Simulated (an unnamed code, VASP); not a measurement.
**Cross-check of Te2Pt between VASP and the unnamed code**

Aim: how closely do two programs agree when they are given the same cell, functional and k mesh? The cell is taken from a series of runs on this material, whose earlier steps may have relaxed, scaled, displaced or heated it; both programs get it as it stands.

Calculated with the unnamed code; plane waves, with VASP 6.6.1 beside it; PBE.

**1. Set-up**

The cell holds 3 atoms: 1 Pt and 2 Te. Its edges and angles: a = 4.099 Å, b = 3.953 Å, c = 31.000 Å, α = 90.0°, β = 90.0°, γ = 121.2°. Vacuum lies along c.

**2. VASP: zone-centre phonons, PBE**

Second derivatives magnify differences that forces hide, and they need a tight electronic threshold.

Lines of VASP's logs that name or quote its potential files are left out.

The input, INCAR:

```
SYSTEM = Te2Pt
PREC = Accurate
ENCUT = 500
EDIFF = 1E-08
NELM = 120
ISMEAR = 1
SIGMA = 0.2
LREAL = .FALSE.
ALGO = Normal
GGA = PE
NBANDS = 17
LASPH = .TRUE.
LORBIT = 11
LWAVE = .FALSE.
LCHARG = .FALSE.
ISIF = 2
IBRION = 8
GGA_COMPAT = .FALSE.
NELMDL = -8
KPAR = 2
```

The input, POSCAR:

```
Te2Pt
1.0
    4.0987562404      0.0000000000      0.0000000000
   -2.0493781202      3.3805971697      0.0000000000
    0.0000000000      0.0000000000     31.0000000000
Pt Te
1 2
Direct
    0.3267865217      0.6535730434      0.3225806452
    0.6699400725      0.3398801450      0.3707638123
    0.6699400725      0.3398801450      0.2743974781
```

The input, KPOINTS:

```
Automatic mesh
0
Gamma
12 12 1
0 0 0
```

PAW data sets: Pt and Te (PBE family, release 64).

Started as:

```
> mpirun -np 2 vasp_std
```

Numbers of over 12 decimals in the logs are rounded to 6 here.

The log of the run:

```text
[banner, memory and clock lines left out]
running    2 mpi-ranks, on    1 nodes
 distrk:  each k-point on    1 cores,    2 groups
 distr:  one band on    1 cores,    1 groups

 POSCAR found type information on POSCAR PtTe
 POSCAR found :  2 types and       3 ions
 LDA part: xc-table for (Slater+PW92), standard interpolation
 POSCAR, INCAR and KPOINTS ok, starting setup
 FFT: planning ... GRIDC
 FFT: planning ... GRID_SOFT
 FFT: planning ... GRID
 WAVECAR not read
 entering main loop
       N       E                     dE             d eps       ncg     rms          rms(c)
DAV:   1     0.158766056810E+03    0.15877E+03   -0.61740E+03  1462   0.849E+02
DAV:   2     0.601666086692E+01   -0.15275E+03   -0.14566E+03  2488   0.141E+02
DAV:   3    -0.125017189040E+02   -0.18518E+02   -0.18329E+02  1837   0.610E+01
DAV:   4    -0.128595094249E+02   -0.35779E+00   -0.35670E+00  2072   0.102E+01
DAV:   5    -0.128657129316E+02   -0.62035E-02   -0.62034E-02  2377   0.133E+00
DAV:   6    -0.128657774146E+02   -0.64483E-04   -0.64483E-04  2165   0.109E-01
DAV:   7    -0.128657803221E+02   -0.29074E-05   -0.29075E-05  2411   0.197E-02
DAV:   8    -0.128657803788E+02   -0.56760E-07   -0.56635E-07  2142   0.218E-03    0.124E+01
DAV:   9    -0.126591332292E+02    0.20665E+00   -0.11549E+00  1509   0.833E+00    0.769E+00
DAV:  10    -0.126981559248E+02   -0.39023E-01   -0.11955E+00  1824   0.889E+00    0.262E+00
DAV:  11    -0.125508565871E+02    0.14730E+00   -0.56582E-01  1741   0.600E+00    0.399E-01
DAV:  12    -0.125533390750E+02   -0.24825E-02   -0.34969E-02  1861   0.105E+00    0.325E-01
DAV:  13    -0.125524434910E+02    0.89558E-03   -0.34500E-03  1899   0.455E-01    0.990E-02
DAV:  14    -0.125524525713E+02   -0.90803E-05   -0.12619E-04  1936   0.838E-02    0.533E-02
[...]
DAV:  23    -0.125526263687E+02   -0.33266E-05   -0.14790E-07  1480   0.966E-04    0.388E-04
DAV:  24    -0.125526272300E+02   -0.86122E-06   -0.26011E-08  1522   0.348E-04    0.359E-04
DAV:  25    -0.125526275336E+02   -0.30365E-06   -0.46430E-09  1561   0.551E-04    0.609E-05
DAV:  26    -0.125526278087E+02   -0.27508E-06   -0.38505E-09  1484   0.269E-04    0.148E-04
DAV:  27    -0.125526279188E+02   -0.11011E-06   -0.56737E-11  1511   0.948E-05    0.106E-04
DAV:  28    -0.125526279357E+02   -0.16868E-07    0.16186E-11  1528   0.839E-05    0.678E-05
DAV:  29    -0.125526279853E+02   -0.49571E-07    0.18481E-10  1416   0.127E-04    0.404E-05
DAV:  30    -0.125526279871E+02   -0.18094E-08    0.63865E-10  1524   0.348E-05
   1 F= -.12552628E+02 E0= -.12550406E+02  d E =-.666493E-02
 Linear response reoptimize wavefunctions to high precision
DAV:   1    -0.125526279870E+02    0.36607E-10    0.65935E-10  1328   0.160E-05
 Linear response DOF=           6
 Linear response progress:
  Degree of freedom:   1/  6
       N       E                     dE             d eps       ncg     rms          rms(c)
RMM:   1    -0.260800444860E+00   -0.26080E+00   -0.27583E-01  4626   0.326E+00
RMM:   2    -0.256366391674E+00    0.44341E-02   -0.62424E-03  3861   0.461E-01    0.162E-01
RMM:   3    -0.256527014316E+00   -0.16062E-03   -0.22696E-04  3808   0.982E-02    0.101E-01
RMM:   4    -0.257129327470E+00   -0.60231E-03   -0.34129E-04  3990   0.106E-01    0.166E-02
RMM:   5    -0.257054185243E+00    0.75142E-04   -0.17480E-05  4024   0.261E-02    0.774E-03
RMM:   6    -0.257023888432E+00    0.30297E-04   -0.42800E-06  4169   0.112E-02    0.163E-03
RMM:   7    -0.257015475246E+00    0.84132E-05   -0.70595E-07  4267   0.451E-03    0.934E-04
RMM:   8    -0.257006264645E+00    0.92106E-05   -0.55596E-08  4237   0.134E-03    0.184E-04
RMM:   9    -0.257005236963E+00    0.10277E-05   -0.37090E-09  4449   0.290E-04    0.640E-05
RMM:  10    -0.257005327827E+00   -0.90864E-07    0.12340E-08  4419   0.148E-04    0.241E-05
RMM:  11    -0.257005442425E+00   -0.11460E-06    0.28198E-09  4611   0.497E-05    0.149E-05
RMM:  12    -0.257005670391E+00   -0.22797E-06    0.87080E-09  4375   0.269E-05    0.400E-06
RMM:  13    -0.257005728668E+00   -0.58277E-07    0.69502E-09  4571   0.187E-05    0.219E-06
RMM:  14    -0.257005714291E+00    0.14377E-07    0.73985E-09  4401   0.120E-05    0.114E-06
RMM:  15    -0.257005699854E+00    0.14437E-07    0.23093E-09  3856   0.110E-05    0.236E-07
RMM:  16    -0.257005699263E+00    0.59142E-09   -0.61776E-10  3580   0.105E-05    0.219E-07
 first order change of Fermi-energy   0.98816E-03
 force on displaced ion       1 direction 1 :  -4.649  -0.026   0.000
 Linear response progress:
  Degree of freedom:   2/  6
       N       E                     dE             d eps       ncg     rms          rms(c)
RMM:   1    -0.259779368702E+00   -0.25978E+00   -0.27283E-01  2725   0.326E+00
RMM:   2    -0.256192423495E+00    0.35869E-02   -0.60183E-03  2254   0.455E-01    0.162E-01
RMM:   3    -0.256319810680E+00   -0.12739E-03   -0.26734E-04  2235   0.104E-01    0.100E-01
RMM:   4    -0.256900310993E+00   -0.58050E-03   -0.41696E-04  2361   0.115E-01    0.210E-02
RMM:   5    -0.256866613265E+00    0.33698E-04   -0.28405E-05  2457   0.310E-02    0.118E-02
RMM:   6    -0.256819526473E+00    0.47087E-04   -0.11463E-05  2430   0.182E-02    0.410E-03
RMM:   7    -0.256816027195E+00    0.34993E-05   -0.44567E-07  2517   0.455E-03    0.120E-03
[...]
Linear response progress:
  Degree of freedom:   3/  6
       N       E                     dE             d eps       ncg     rms          rms(c)
RMM:   1    -0.284427910098E+00   -0.28443E+00   -0.25739E-01  2720   0.317E+00
RMM:   2    -0.280276115671E+00    0.41518E-02   -0.60211E-03  2281   0.476E-01    0.188E-01
RMM:   3    -0.280394679176E+00   -0.11856E-03   -0.35463E-04  2451   0.106E-01    0.109E-01
RMM:   4    -0.280612825869E+00   -0.21815E-03   -0.20264E-04  2487   0.640E-02    0.564E-02
RMM:   5    -0.280825740563E+00   -0.21291E-03   -0.10421E-04  2538   0.474E-02    0.782E-03
RMM:   6    -0.280812078682E+00    0.13662E-04   -0.40495E-06  2495   0.113E-02    0.432E-03
RMM:   7    -0.280794959281E+00    0.17119E-04   -0.17085E-06  2501   0.650E-03    0.141E-03
RMM:   8    -0.280794069617E+00    0.88966E-06   -0.22713E-07  2506   0.263E-03    0.829E-04
RMM:   9    -0.280790408490E+00    0.36611E-05   -0.38442E-08  2587   0.804E-04    0.359E-04
RMM:  10    -0.280790298928E+00    0.10956E-06    0.14438E-08  2551   0.494E-04    0.164E-04
RMM:  11    -0.280790700394E+00   -0.40147E-06    0.15933E-07  2640   0.274E-04    0.310E-05
RMM:  12    -0.280790649114E+00    0.51280E-07    0.34541E-07  2691   0.709E-05    0.293E-05
RMM:  13    -0.280790731539E+00   -0.82426E-07    0.13475E-08  2736   0.869E-05    0.140E-05
RMM:  14    -0.280790800012E+00   -0.68473E-07    0.63514E-08  2760   0.527E-05    0.154E-05
RMM:  15    -0.280790762658E+00    0.37354E-07    0.40852E-08  2794   0.521E-05    0.656E-06
RMM:  16    -0.280790729607E+00    0.33051E-07    0.30422E-08  2742   0.258E-05    0.290E-06
RMM:  17    -0.280790727520E+00    0.20867E-08   -0.80779E-09  2489   0.139E-05    0.188E-06
 first order change of Fermi-energy  -0.12794E-03
 force on displaced ion       1 direction 3 :   0.000  -0.002  -4.755
 Linear response progress:
  Degree of freedom:   4/  6
       N       E                     dE             d eps       ncg     rms          rms(c)
RMM:   1    -0.426886482771E-01   -0.42689E-01    0.33601E-02  6244   0.105E+00
RMM:   2    -0.420004840240E-01    0.68816E-03   -0.21319E-03  4126   0.230E-01    0.775E-02
RMM:   3    -0.419079709114E-01    0.92513E-04   -0.13852E-04  4075   0.639E-02    0.499E-02
RMM:   4    -0.418330282385E-01    0.74943E-04   -0.27065E-05  4312   0.282E-02    0.188E-02
RMM:   5    -0.418122292717E-01    0.20799E-04   -0.28140E-06  4409   0.100E-02    0.482E-03
RMM:   6    -0.418125585077E-01   -0.32924E-06   -0.46980E-07  4491   0.371E-03    0.209E-03
RMM:   7    -0.418126338844E-01   -0.75377E-07   -0.12136E-08  4509   0.105E-03    0.132E-03
RMM:   8    -0.418125173687E-01    0.11652E-06   -0.12186E-08  4480   0.438E-04    0.418E-04
RMM:   9    -0.418122838291E-01    0.23354E-06   -0.22500E-09  4497   0.413E-04    0.950E-05
RMM:  10    -0.418122432400E-01    0.40589E-07   -0.27502E-09  4573   0.104E-04    0.291E-05
RMM:  11    -0.418122519446E-01   -0.87046E-08   -0.26405E-08  4524   0.419E-05    0.122E-05
 first order change of Fermi-energy  -0.53034E-03
 force on displaced ion       2 direction 1 :  -2.819  -0.015  -0.002
 Linear response progress:
  Degree of freedom:   5/  6
       N       E                     dE             d eps       ncg     rms          rms(c)
RMM:   1    -0.419671379258E-01   -0.41967E-01    0.27989E-02  3576   0.103E+00
RMM:   2    -0.411628845345E-01    0.80425E-03   -0.19793E-03  2386   0.225E-01    0.727E-02
RMM:   3    -0.410664794826E-01    0.96405E-04   -0.11702E-04  2445   0.606E-02    0.459E-02
RMM:   4    -0.409845785582E-01    0.81901E-04   -0.27379E-05  2532   0.274E-02    0.197E-02
RMM:   5    -0.409545395114E-01    0.30039E-04   -0.94830E-06  2576   0.163E-02    0.839E-03
RMM:   6    -0.409487796780E-01    0.57598E-05   -0.35660E-06  2542   0.729E-03    0.314E-03
RMM:   7    -0.409487357836E-01    0.43894E-07   -0.40388E-07  2591   0.239E-03    0.887E-04
RMM:   8    -0.409483078827E-01    0.42790E-06   -0.64423E-08  2622   0.571E-04    0.351E-04
RMM:   9    -0.409478070226E-01    0.50086E-06   -0.35964E-08  2601   0.314E-04    0.605E-05
RMM:  10    -0.409476855848E-01    0.12144E-06   -0.30552E-08  2648   0.956E-05    0.350E-05
RMM:  11    -0.409476580118E-01    0.27573E-07   -0.75485E-09  2630   0.523E-05    0.207E-05
RMM:  12    -0.409476454367E-01    0.12575E-07   -0.14797E-08  2614   0.494E-05    0.188E-05
RMM:  13    -0.409476823438E-01   -0.36907E-07   -0.14167E-08  2715   0.396E-05    0.835E-06
RMM:  14    -0.409476786573E-01    0.36865E-08   -0.61155E-09  2718   0.268E-05    0.511E-06
 first order change of Fermi-energy  -0.75943E-01
 force on displaced ion       2 direction 2 :  -0.000  -2.852   0.067
 Linear response progress:
  Degree of freedom:   6/  6
       N       E                     dE             d eps       ncg     rms          rms(c)
RMM:   1    -0.737025437326E-01   -0.73703E-01    0.34144E-02  3380   0.999E-01
RMM:   2    -0.733812604172E-01    0.32128E-03   -0.16652E-03  2415   0.219E-01    0.192E-01
RMM:   3    -0.732481987840E-01    0.13306E-03   -0.34008E-04  2533   0.989E-02    0.113E-01
RMM:   4    -0.732055060676E-01    0.42693E-04   -0.28891E-04  2572   0.798E-02    0.702E-02
RMM:   5    -0.731366069050E-01    0.68899E-04   -0.87852E-05  2540   0.473E-02    0.166E-02
RMM:   6    -0.731352811076E-01    0.13258E-05   -0.28445E-06  2556   0.921E-03    0.112E-02
RMM:   7    -0.731311677880E-01    0.41133E-05   -0.18978E-06  2569   0.694E-03    0.231E-03
RMM:   8    -0.731309704601E-01    0.19733E-06   -0.53780E-07  2582   0.335E-03    0.903E-04
RMM:   9    -0.731306696355E-01    0.30082E-06    0.12646E-08  2588   0.866E-04    0.556E-04
RMM:  10    -0.731301724181E-01    0.49722E-06   -0.12504E-08  2610   0.393E-04    0.188E-04
RMM:  11    -0.731303038697E-01   -0.13145E-06   -0.53939E-08  2659   0.200E-04    0.131E-04
RMM:  12    -0.731301822513E-01    0.12162E-06    0.25425E-09  2716   0.203E-04    0.735E-05
RMM:  13    -0.731301730254E-01    0.92259E-08    0.10845E-07  2757   0.797E-05    0.674E-05
RMM:  14    -0.731302071253E-01   -0.34100E-07    0.81293E-08  2799   0.135E-04    0.202E-05
RMM:  15    -0.731301900668E-01    0.17059E-07   -0.34868E-08  2782   0.339E-05    0.150E-05
RMM:  16    -0.731301681618E-01    0.21905E-07   -0.62735E-08  2785   0.346E-05    0.115E-05
RMM:  17    -0.731301635705E-01    0.45913E-08   -0.31430E-08  2719   0.157E-05    0.492E-06
 first order change of Fermi-energy  -0.13465E+01
 force on displaced ion       2 direction 3 :  -0.000   0.065  -6.695
 Linear response finished
```

OUTCAR, selected parts (step 2):

```text
ion  position               nearest neighbor table
   1  0.327  0.654  0.323-   2 2.75   3 2.75   2 2.75   3 2.75   2 2.76   3 2.76
   2  0.670  0.340  0.371-   1 2.75   1 2.75   1 2.76   3 2.99
   3  0.670  0.340  0.274-   1 2.75   1 2.75   1 2.76   2 2.99

  LATTYP: Found a base centered orthorhombic cell.
 ALAT       =     4.0987562404
 B/A-ratio  =     1.6495721977
 C/A-ratio  =     7.5632699731

 Subroutine GETGRP returns: Found  4 space group operations
 (whereof  2 operations were pure point group operations)

The static configuration has the point symmetry C_1h.
 The point group associated with its full space group is C_2v.

 Found     43 irreducible k-points:

   k-points           NKPTS =     43   k-points in BZ     NKDIM =     43   number of bands    NBANDS=     17

   dimension x,y,z NGX =    30 NGY =   30 NGZ =  240
   dimension x,y,z NGXF=    60 NGYF=   60 NGZF=  480

   ENCUT  =  500.0 eV  36.75 Ry    6.06 a.u.   7.47  7.21 56.52*2*pi/ulx,y,z

   NELECT =      22.0000    total number of electrons

 k-points in reciprocal lattice and weights: Automatic mesh
   0.00000000  0.00000000  0.00000000       0.007
   0.08333333  0.00000000  0.00000000       0.028
   0.16666667  0.00000000  0.00000000       0.028
   0.25000000  0.00000000  0.00000000       0.028
   0.33333333 -0.00000000  0.00000000       0.028
   0.41666667  0.00000000  0.00000000       0.028
   0.50000000  0.00000000  0.00000000       0.014
   0.00000000  0.08333333  0.00000000       0.014
   0.08333333  0.08333333  0.00000000       0.028
[...]
0.16666667  0.41666667  0.00000000       0.014
   0.00000000  0.50000000  0.00000000       0.007

 average (electrostatic) potential at core
       1 -76.2251       2 -97.2596       3 -97.2596

  Total       -1.5483823     -0.4426992     -0.0544873      0.0000000      0.0000000      0.0000000
  in kB       -5.7753933     -1.6512472     -0.2032350      0.0000000      0.0000000      0.0000000
  external PRESSURE =      -2.5432918 kB  Pullay stress =       0.0000000 kB

  energy-cutoff  :      500.00
  volume of cell :      429.54
      direct lattice vectors                 reciprocal lattice vectors
     4.098756240  0.000000000  0.000000000     0.243976451  0.147902863  0.000000000
    -2.049378120  3.380597170  0.000000000     0.000000000  0.295805726  0.000000000
     0.000000000  0.000000000 31.000000000     0.000000000  0.000000000  0.032258065

 POSITION                                       TOTAL-FORCE (eV/Angst)
 -----------------------------------------------------------------------------------
      0.00000      2.20947     10.00000        -0.000000      0.002067      0.000000
      2.04938      1.14900     11.49368         0.000000     -0.001033     -0.013628
      2.04938      1.14900      8.50632         0.000000     -0.001033      0.013628
 -----------------------------------------------------------------------------------
    total drift:                                0.000000      0.000027      0.000008

 Eigenvectors and eigenvalues of the dynamical matrix
 ----------------------------------------------------

   1 f  =    4.595327 THz    28.873290 2PiTHz  153.283604 cm-1    19.004736 meV
             X         Y         Z           dx          dy          dz
      0.000000  2.209467 10.000000    -0.000000    0.037559   -0.000000
      2.049378  1.148998 11.493678    -0.000000   -0.023098   -0.706230
      2.049378  1.148998  8.506322     0.000000   -0.023098    0.706230

   2 f  =    3.272889 THz    20.564165 2PiTHz  109.171811 cm-1    13.535573 meV
             X         Y         Z           dx          dy          dz
      0.000000  2.209467 10.000000    -0.000000    0.000000    0.735856
      2.049378  1.148998 11.493678     0.000000    0.148938   -0.455055
      2.049378  1.148998  8.506322     0.000000   -0.148938   -0.455055

   3 f  =    3.211762 THz    20.180095 2PiTHz  107.132843 cm-1    13.282774 meV
             X         Y         Z           dx          dy          dz
      0.000000  2.209467 10.000000     0.000000    0.752180   -0.000000
      2.049378  1.148998 11.493678    -0.000000   -0.464622    0.035197
      2.049378  1.148998  8.506322    -0.000000   -0.464622   -0.035197

   4 f  =    3.204086 THz    20.131866 2PiTHz  106.876806 cm-1    13.251029 meV
             X         Y         Z           dx          dy          dz
      0.000000  2.209467 10.000000    -0.753256    0.000000   -0.000000
      2.049378  1.148998 11.493678     0.465083   -0.000000    0.000000
      2.049378  1.148998  8.506322     0.465083   -0.000000    0.000000

   5 f  =    2.521323 THz    15.841943 2PiTHz   84.102298 cm-1    10.427351 meV
             X         Y         Z           dx          dy          dz
      0.000000  2.209467 10.000000    -0.000000   -0.000000    0.000000
      2.049378  1.148998 11.493678     0.707107   -0.000000   -0.000000
      2.049378  1.148998  8.506322    -0.707107    0.000000   -0.000000

   6 f  =    2.500586 THz    15.711644 2PiTHz   83.410562 cm-1    10.341587 meV
             X         Y         Z           dx          dy          dz
      0.000000  2.209467 10.000000     0.000000   -0.000000   -0.158546
      2.049378  1.148998 11.493678     0.000000    0.691244    0.098051
      2.049378  1.148998  8.506322    -0.000000   -0.691244    0.098051

   7 f/i=    0.000448 THz     0.002814 2PiTHz    0.014940 cm-1     0.001852 meV
             X         Y         Z           dx          dy          dz
      0.000000  2.209467 10.000000    -0.000000   -0.000000   -0.658315
      2.049378  1.148998 11.493678    -0.000000    0.000004   -0.532269
      2.049378  1.148998  8.506322    -0.000000   -0.000004   -0.532269

   8 f/i=    0.001490 THz     0.009364 2PiTHz    0.049713 cm-1     0.006164 meV
             X         Y         Z           dx          dy          dz
      0.000000  2.209467 10.000000     0.000000    0.657886   -0.000000
      2.049378  1.148998 11.493678     0.000000    0.532534    0.000077
      2.049378  1.148998  8.506322     0.000000    0.532534   -0.000077

   9 f/i=    0.002059 THz     0.012936 2PiTHz    0.068673 cm-1     0.008514 meV
             X         Y         Z           dx          dy          dz
      0.000000  2.209467 10.000000     0.657727   -0.000000   -0.000000
      2.049378  1.148998 11.493678     0.532633   -0.000000   -0.000000
      2.049378  1.148998  8.506322     0.532633   -0.000000   -0.000000

 ELASTIC MODULI CONTR FROM IONIC RELAXATION (kBar)
 Direction    XX          YY          ZZ          XY          YZ          ZX
 --------------------------------------------------------------------------------
 XX        -122.0844    -64.1023   -132.6489     -0.0000     -0.0000     -0.0000
 YY         -64.1023   -112.5233   -125.4844      0.0000     -0.0000      0.0000
 ZZ        -132.6489   -125.4844   -183.6576      0.0000     -0.0000     -0.0000
 XY          -0.0000      0.0000      0.0000    -43.2560     -0.0000     -0.0000
 YZ          -0.0000     -0.0000     -0.0000     -0.0000    -52.1702     -0.0000
 ZX          -0.0000      0.0000     -0.0000     -0.0000     -0.0000    -47.3258
 --------------------------------------------------------------------------------
```

(Continued in part 2 of 2.)

[Lines on the potential files, build, host, timing and source positions are cut from VASP's logs without a mark.]

[Logs are printed without paths, hosts, clocks, repeated set-up lines and the standing remarks that a program may print on its own settings, such as how far it seeks lower states.]

[Hosts, paths, dates, database ids (printed as entryN), source tags and the programs' standing remarks are cut or masked in the printed files.]

[VASP runs that did not converge can be left out without a line of their own.]
